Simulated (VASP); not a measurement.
VASP runs on TiC (rock salt) share one base input (PBE GGA, plane waves, VASP's PBE PAW potentials (set 64)) and change the settings named in each case.

KPOINTS:
```
Automatic mesh
0
Gamma
13 13 13
0 0 0
```

File POSCAR:
```
TiC
1
    0.0000000000     2.1474670000     2.1819300000
    2.2113730000     0.0000000000     2.1819300000
    2.2113730000     2.1474670000     0.0000000000
Ti C
1 1
Direct
  0.0000000000   0.0000000000   0.0000000000
  0.4802620000   0.5197380000   0.5197380000
```

**INCAR**
```
ALGO=Normal
EDIFF=1E-6
ENCUT=520
GGA=PE
ISIF=2
ISMEAR=1
LASPH=.True.
LCHARG=.False.
LMAXMIX=4
LREAL=.False.
LWAVE=.False.
NELM=100
PREC=Accurate
SIGMA=0.1
SYSTEM=TiC
```

POTCAR, in this order: Ti_sv C (PBE.64 set). Program: vasp_std.

| change | E(σ→0) (eV/atom) | pressure (GPa) | largest force (eV/Å) | −TS (eV) |
|---|---|---|---|---|
| base run | -9.3332 | -3.30 | 0.646 | 0.0001 |
| LDAU = .TRUE., LDAUJ = 0 0, LDAUL = 2 -1, LDAUTYPE = 2, LDAUU = 1.0 0 | -8.9540 | -0.67 | 0.678 | 0.0001 |
| LDAU = .TRUE., LDAUJ = 0 0, LDAUL = 2 -1, LDAUTYPE = 2, LDAUU = 2.0 0 | -8.5817 | 2.01 | 0.708 | 0.0000 |
| LDAU = .TRUE., LDAUJ = 0 0, LDAUL = 2 -1, LDAUTYPE = 2, LDAUU = 3.0 0 | -8.2162 | 4.75 | 0.733 | -0.0001 |
| LDAU = .TRUE., LDAUJ = 0 0, LDAUL = 2 -1, LDAUTYPE = 2, LDAUU = 4.0 0 | -7.8578 | 7.51 | 0.758 | -0.0001 |
| LDAU = .TRUE., LDAUJ = 0 0, LDAUL = 2 -1, LDAUTYPE = 2, LDAUU = 5.0 0 | -7.5065 | 10.35 | 0.784 | -0.0001 |
| LDAU = .TRUE., LDAUJ = 0 0, LDAUL = 2 -1, LDAUTYPE = 2, LDAUU = 6.0 0 | -7.1624 | 13.27 | 0.813 | -0.0001 |
| LDAU = .TRUE., LDAUJ = 0 0, LDAUL = 2 -1, LDAUTYPE = 2, LDAUU = 8.0 0 | -6.4955 | 18.92 | 0.870 | -0.0003 |
| LDAU = .TRUE., LDAUJ = 0 0, LDAUL = 2 -1, LDAUTYPE = 2, LDAUU = 5.0 0, LMAXMIX = 2 | -7.5065 | 10.29 | 0.784 | -0.0001 |
 Energies of different potentials or functionals have different zeros.

Left out are runs that ran out of time, are held back, or changed the cell or the kind of run, fixed moments of cells without a moment, rows past the twelfth, gaps on odd meshes, pressures of charged cells and columns that move by less than the noise.

The compound is TiC in the rock salt structure. The cell was not relaxed at this level, it is distorted from the ideal structure.
